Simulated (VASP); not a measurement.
OSZICAR of a VASP run on Ga₃₅N₃₅:

File OSZICAR:
```
       N       E                     dE             d eps       ncg     rms          rms(c)
DAV:   1    -0.499283650851E+03   -0.49928E+03   -0.21953E+01   720   0.123E+01    0.933E+00
DAV:   2    -0.499459214046E+03   -0.17556E+00   -0.83949E-01   810   0.172E+00    0.641E+00
DAV:   3    -0.499414410715E+03    0.44803E-01   -0.42993E-02   837   0.499E-01    0.372E+00
DAV:   4    -0.499394515999E+03    0.19895E-01   -0.16336E-02   846   0.243E-01    0.211E+00
DAV:   5    -0.499388340394E+03    0.61756E-02   -0.47850E-03   837   0.134E-01    0.117E+00
DAV:   6    -0.499386128887E+03    0.22115E-02   -0.10317E-03   837   0.741E-02    0.651E-01
DAV:   7    -0.499385365795E+03    0.76309E-03   -0.39026E-04   828   0.504E-02    0.360E-01
DAV:   8    -0.499385124816E+03    0.24098E-03   -0.14865E-04   855   0.299E-02    0.199E-01
DAV:   9    -0.499385048862E+03    0.75954E-04   -0.39396E-05   684   0.152E-02    0.110E-01
DAV:  10    -0.499385027270E+03    0.21592E-04   -0.17902E-05   468   0.104E-02    0.597E-02
DAV:  11    -0.499385023017E+03    0.42538E-05   -0.76233E-06   432   0.595E-03
   1 F= -.49938502E+03 E0= -.49938502E+03  d E =-.608370E-14  mag=     2.0000
```

Q: Which electronic solver shows in the log?

A: It is blocked Davidson (ALGO = Normal, or the opening steps of other solvers). The INCAR had ALGO = Normal.

Q: How was spin treated?

A: Collinear spin (ISPIN = 2): the summary line carries one mag value, 2.00 μB in the cell.

Q: Can the final energy be trusted as converged?

A: Self-consistency was reached. It stopped with EDIFF = 1E-5, NELM = 50 (HSE06 screened hybrid, plane waves, VASP's PBE PAW potentials (set 64)).  The cell is charged, with a uniform compensating background. The supercell is sampled at Γ alone, which is coarse: total energies, pressure and levels can be off, energies of defects by several tenths of an eV.

The cell is a supercell with a defect, built from GaN (wurtzite): vac_Ga-vac_N, charge -2. The cell's shape comes from a PBE relaxation. The total moment is imposed (NUPDOWN), so this need not be the lowest spin state.
